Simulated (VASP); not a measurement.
Space group F-43m (No. 216); a = b = c = 6.5455 Å, α = β = γ = 90.00°

```
atom  site  symmetry       x       y       z
----  ----  --------  ------  ------  ------
Cd      4a      -43m  0.0000  0.0000  0.0000
Te      4d      -43m  0.7500  0.7500  0.7500
```
(The calculation used a cell of 2 atoms; values per cell refer to that cell.)

The numbers are results of r2SCAN meta-GGA, VASP's PBE PAW potentials (set 64) (plane waves; VASP), not measurements. Run with 480 eV cut-off, 6×6×6 Γ-centred mesh, Gaussian smearing of 0.050 eV, potentials Cd Te.

Each relaxation starts from this cell; other phases were not tried. The starting cell was not relaxed at this level and is already under a pressure of 0.33 GPa, so the changes below are not counted from zero pressure. Real CdTe leaves the zinc blende structure well below 20 GPa, so that result is for a hypothetical compressed zinc blende cell. The gaps leave out spin–orbit coupling, which would lower them.

Question: The cell is relaxed at 1 GPa. What happens?

Answer: The volume per atom goes from 35.05 to 34.51 Å³ (-1.5 %), and the cell becomes a = 6.5117 Å, b = 6.5117 Å, c = 6.5117 Å, α = 90.00°, β = 90.00°, γ = 90.00°, space group F-43m. The gap on the mesh goes from 1.17 to 1.23 eV.

Question: The cell is relaxed at 20 GPa. What happens?

Answer: The volume per atom goes from 35.05 to 27.06 Å³ (-22.8 %), and the cell becomes a = 6.004 Å, b = 6.004 Å, c = 6.004 Å, α = 90.00°, β = 90.00°, γ = 90.00°, space group F-43m. The gap on the mesh goes from 1.17 to 2.04 eV.

Failed runs are left out, and for metals the shear rows, which the mesh's noise covers.

The compound is CdTe in the zinc blende structure.
